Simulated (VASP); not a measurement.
Computed with r2SCAN meta-GGA, VASP's PBE PAW potentials (set 64) (plane waves; VASP 6.6.1).

The input files of a VASP run:

File KPOINTS:
```
kpoints
0
gamma
9 9 9
```

POSCAR:
```
Yb
1
    3.5916310000     0.0000000000     0.0000000000
    0.0000000000     3.5916310000     0.0000000000
    0.0000000000     0.0000000000     3.5916310000
Yb
1
Direct
  0.0000000000   0.0000000000   0.0000000000
```

INCAR:
```
! general
SYSTEM  = Yb
PREC    = Accurate
ENCUT   = 400
LREAL   = F
LASPH   = T

! electronic loop
EDIFF   = 1E-6
NELM    = 100
ALGO    = Normal
LMAXMIX = 6
LMIXTAU = T

! smearing
ISMEAR  = 1
SIGMA   = 0.1

! functional
METAGGA = R2SCAN

! ions
IBRION  = 2
NSW     = 60
ISIF    = 3
EDIFFG  = -0.01

! output
LWAVE   = F
LCHARG  = F
```

POTCAR, in this order: Yb_2 (PBE.64 set). Program: vasp_std.

What VASP printed:

OSZICAR:
```
       N       E                     dE             d eps       ncg     rms          rms(c)
DAV:   1    -0.299281206008E+02   -0.29928E+02   -0.39951E+03   584   0.728E+02
DAV:   2    -0.330781715924E+02   -0.31501E+01   -0.31123E+01   672   0.420E+01
DAV:   3    -0.331109452727E+02   -0.32774E-01   -0.32793E-01   792   0.457E+00
DAV:   4    -0.331110916399E+02   -0.14637E-03   -0.14637E-03   808   0.243E-01
DAV:   5    -0.331110917384E+02   -0.98569E-07   -0.98515E-07   792   0.762E-03    0.942E+00
DAV:   6    -0.328196770489E+02    0.29141E+00   -0.35876E-01   560   0.605E+00    0.546E+00
DAV:   7    -0.330432414756E+02   -0.22356E+00   -0.42716E-01   576   0.356E+00    0.731E-01
DAV:   8    -0.330297508794E+02    0.13491E-01   -0.12491E-02   632   0.985E-01    0.374E-01
DAV:   9    -0.330170702660E+02    0.12681E-01   -0.24375E-02   568   0.130E+00    0.748E-01
DAV:  10    -0.330084163434E+02    0.86539E-02   -0.15066E-02   560   0.104E+00    0.561E-02
DAV:  11    -0.330142986105E+02   -0.58823E-02   -0.67425E-03   560   0.704E-01    0.483E-02
DAV:  12    -0.330111294559E+02    0.31692E-02   -0.19578E-03   560   0.389E-01    0.423E-02
DAV:  13    -0.330099463185E+02    0.11831E-02   -0.22488E-03   560   0.317E-01    0.263E-02
DAV:  14    -0.330099680441E+02   -0.21726E-04   -0.27447E-05   824   0.441E-02    0.257E-02
DAV:  15    -0.330098108682E+02    0.15718E-03   -0.40474E-05   576   0.548E-02    0.200E-02
DAV:  16    -0.330096910253E+02    0.11984E-03   -0.59548E-05   576   0.440E-02    0.421E-03
DAV:  17    -0.330096875600E+02    0.34653E-05   -0.10356E-05   568   0.313E-02    0.440E-03
DAV:  18    -0.330096900533E+02   -0.24933E-05   -0.54343E-07   648   0.447E-03    0.464E-03
DAV:  19    -0.330096848300E+02    0.52233E-05   -0.21487E-06   584   0.821E-03    0.147E-03
DAV:  20    -0.330096838516E+02    0.97840E-06   -0.91151E-07   560   0.557E-03
   1 F= -.33009684E+02 E0= -.33009675E+02  d E =-.330097E+02
       N       E                     dE             d eps       ncg     rms          rms(c)
DAV:   1    -0.331517450949E+02   -0.14206E+00   -0.22255E+00   560   0.127E+01    0.153E+00
DAV:   2    -0.330732343536E+02    0.78511E-01   -0.75970E-02   576   0.264E+00    0.889E-01
DAV:   3    -0.330346027303E+02    0.38632E-01   -0.10996E-01   560   0.270E+00    0.360E-01
DAV:   4    -0.330363321075E+02   -0.17294E-02   -0.17788E-03   608   0.435E-01    0.304E-01
DAV:   5    -0.330337312048E+02    0.26009E-02   -0.43065E-03   576   0.700E-01    0.134E-01
DAV:   6    -0.330364616270E+02   -0.27304E-02   -0.42674E-03   560   0.754E-01    0.829E-03
DAV:   7    -0.330365105901E+02   -0.48963E-04   -0.48035E-05   688   0.665E-02    0.676E-03
DAV:   8    -0.330365059163E+02    0.46738E-05   -0.15505E-06   656   0.140E-02    0.371E-03
DAV:   9    -0.330365148340E+02   -0.89176E-05   -0.17415E-05   568   0.485E-02    0.321E-03
DAV:  10    -0.330365146346E+02    0.19934E-06   -0.23989E-07   432   0.529E-03
   2 F= -.33036515E+02 E0= -.33036597E+02  d E =-.268308E-01
       N       E                     dE             d eps       ncg     rms          rms(c)
DAV:   1    -0.333357732867E+02   -0.29926E+00   -0.52344E+00   560   0.195E+01    0.238E+00
DAV:   2    -0.331446875937E+02    0.19109E+00   -0.17783E-01   576   0.410E+00    0.138E+00
DAV:   3    -0.330541467793E+02    0.90541E-01   -0.25915E-01   576   0.420E+00    0.457E-01
DAV:   4    -0.330596098943E+02   -0.54631E-02   -0.44762E-03   600   0.663E-01    0.382E-01
DAV:   5    -0.330566876371E+02    0.29223E-02   -0.66145E-03   576   0.841E-01    0.166E-01
DAV:   6    -0.330598142540E+02   -0.31266E-02   -0.40900E-03   560   0.767E-01    0.166E-02
DAV:   7    -0.330598525593E+02   -0.38305E-04   -0.48194E-05   704   0.706E-02    0.128E-02
DAV:   8    -0.330598444408E+02    0.81185E-05   -0.17775E-05   592   0.471E-02    0.404E-03
DAV:   9    -0.330598515326E+02   -0.70918E-05   -0.13907E-05   560   0.504E-02    0.225E-03
DAV:  10    -0.330598512667E+02    0.26589E-06   -0.15839E-07   352   0.482E-03
   3 F= -.33059851E+02 E0= -.33058925E+02  d E =-.501674E-01
       N       E                     dE             d eps       ncg     rms          rms(c)
DAV:   1    -0.343264054891E+02   -0.12666E+01   -0.23436E+01   576   0.413E+01    0.523E+00
DAV:   2    -0.334135835432E+02    0.91282E+00   -0.85227E-01   560   0.901E+00    0.296E+00
DAV:   3    -0.330104872482E+02    0.40310E+00   -0.11585E+00   568   0.913E+00    0.112E+00
DAV:   4    -0.330487428091E+02   -0.38256E-01   -0.26810E-02   608   0.160E+00    0.840E-01
DAV:   5    -0.330471276662E+02    0.16151E-02   -0.22990E-02   560   0.133E+00    0.231E-01
DAV:   6    -0.330495989296E+02   -0.24713E-02   -0.57168E-03   560   0.930E-01    0.185E-02
DAV:   7    -0.330497633286E+02   -0.16440E-03   -0.83510E-05   752   0.109E-01    0.128E-02
DAV:   8    -0.330497761653E+02   -0.12837E-04   -0.27314E-05   568   0.506E-02    0.186E-03
DAV:   9    -0.330498067827E+02   -0.30617E-04   -0.45266E-05   560   0.880E-02    0.731E-03
DAV:  10    -0.330498068227E+02   -0.40008E-07   -0.27140E-07   440   0.611E-03
   4 F= -.33049807E+02 E0= -.33049839E+02  d E =-.401230E-01
       N       E                     dE             d eps       ncg     rms          rms(c)
DAV:   1    -0.336696287002E+02   -0.61982E+00   -0.12459E+01   560   0.312E+01    0.347E+00
DAV:   2    -0.332312722742E+02    0.43836E+00   -0.44109E-01   584   0.633E+00    0.198E+00
DAV:   3    -0.330556879127E+02    0.17558E+00   -0.59333E-01   560   0.606E+00    0.418E-01
DAV:   4    -0.330639450158E+02   -0.82571E-02   -0.82464E-03   632   0.952E-01    0.334E-01
DAV:   5    -0.330625026626E+02    0.14424E-02   -0.80172E-03   576   0.954E-01    0.663E-02
DAV:   6    -0.330644299804E+02   -0.19273E-02   -0.29843E-03   576   0.692E-01    0.464E-02
DAV:   7    -0.330644122083E+02    0.17772E-04   -0.30143E-04   624   0.227E-01    0.501E-02
DAV:   8    -0.330643752720E+02    0.36936E-04   -0.17480E-05   736   0.394E-02    0.157E-02
DAV:   9    -0.330644877518E+02   -0.11248E-03   -0.18479E-04   560   0.183E-01    0.596E-03
DAV:  10    -0.330644899484E+02   -0.21966E-05   -0.30588E-06   608   0.193E-02    0.455E-03
DAV:  11    -0.330644895418E+02    0.40656E-06   -0.36608E-07   344   0.816E-03
   5 F= -.33064490E+02 E0= -.33063737E+02  d E =-.548057E-01
       N       E                     dE             d eps       ncg     rms          rms(c)
DAV:   1    -0.330679724470E+02   -0.34825E-02   -0.65909E-02   576   0.222E+00    0.260E-01
DAV:   2    -0.330656297033E+02    0.23427E-02   -0.22419E-03   560   0.467E-01    0.150E-01
DAV:   3    -0.330646008555E+02    0.10288E-02   -0.31893E-03   576   0.460E-01    0.303E-02
DAV:   4    -0.330646671403E+02   -0.66285E-04   -0.61641E-05   600   0.749E-02    0.243E-02
DAV:   5    -0.330646556910E+02    0.11449E-04   -0.30175E-05   608   0.611E-02    0.719E-03
DAV:   6    -0.330646715868E+02   -0.15896E-04   -0.17465E-05   560   0.463E-02    0.298E-03
DAV:   7    -0.330646713210E+02    0.26575E-06   -0.32893E-07   440   0.565E-03
   6 F= -.33064671E+02 E0= -.33063839E+02  d E =-.549875E-01
       N       E                     dE             d eps       ncg     rms          rms(c)
DAV:   1    -0.330798778174E+02   -0.15206E-01   -0.30067E-01   576   0.474E+00    0.560E-01
DAV:   2    -0.330691586920E+02    0.10719E-01   -0.10278E-02   560   0.100E+00    0.323E-01
DAV:   3    -0.330645023338E+02    0.46564E-02   -0.14587E-02   576   0.986E-01    0.627E-02
DAV:   4    -0.330648171991E+02   -0.31487E-03   -0.29541E-04   600   0.162E-01    0.494E-02
DAV:   5    -0.330647634967E+02    0.53702E-04   -0.14324E-04   608   0.131E-01    0.161E-02
DAV:   6    -0.330648234510E+02   -0.59954E-04   -0.70871E-05   560   0.954E-02    0.652E-03
DAV:   7    -0.330648229909E+02    0.46014E-06   -0.16533E-06   704   0.123E-02
   7 F= -.33064823E+02 E0= -.33064117E+02  d E =-.551391E-01
```

OUTCAR:
```
------------------------ aborting loop because EDIFF is reached ----------------------------------------
  FORCE on cell =-STRESS in cart. coord.  units (eV):
  Direction    XX          YY          ZZ          XY          YZ          ZX
  --------------------------------------------------------------------------------------
  Total       -0.0082481     -0.0082481     -0.0082481      0.0000000     -0.0000000     -0.0000000
  in kB       -0.3716195     -0.3716195     -0.3716195      0.0000000     -0.0000000     -0.0000000
  external PRESSURE =      -0.3716195 kB  Pullay stress =       0.0000000 kB
  volume of cell :       35.56
      direct lattice vectors                 reciprocal lattice vectors
     3.288432400 -0.000000000  0.000000000     0.304096262 -0.000000000  0.000000000
     0.000000000  3.288432400  0.000000000     0.000000000  0.304096262  0.000000000
    -0.000000000 -0.000000000  3.288432400    -0.000000000 -0.000000000  0.304096262
 POSITION                                       TOTAL-FORCE (eV/Angst)
 -----------------------------------------------------------------------------------
      0.00000      0.00000      0.00000        -0.000000     -0.000000      0.000000
 -----------------------------------------------------------------------------------
    total drift:                                0.000000     -0.000000      0.000000
  FREE ENERGIE OF THE ION-ELECTRON SYSTEM (eV)
  ---------------------------------------------------
  free  energy   TOTEN  =       -33.0648229909 eV

  energy  without entropy=      -33.0627039898  energy(sigma->0) =      -33.06411666

 reached required accuracy - stopping structural energy minimisation
```
(Selected blocks of OUTCAR.)

File CONTCAR:
```
Yb
   1.00000000000000
     3.2884324001557932   -0.0000000000000000    0.0000000000000000
     0.0000000000000000    3.2884324001557932    0.0000000000000000
    -0.0000000000000000   -0.0000000000000000    3.2884324001557932
  Yb
     1
Direct
     0.0000000000000000    0.0000000000000000    0.0000000000000000
```

The potential is for divalent Yb: its full 4f shell, which carries no moment, is frozen in the core, so the 4f levels are missing from the bands. Energy and stress use the plane-wave basis of the starting cell.

The structure was generated: Yb was put into the simple-cubic type (Pm-3m), which need not be its known phase. This run relaxes it. Symmetry was kept, so distortions that lower it aren't found.
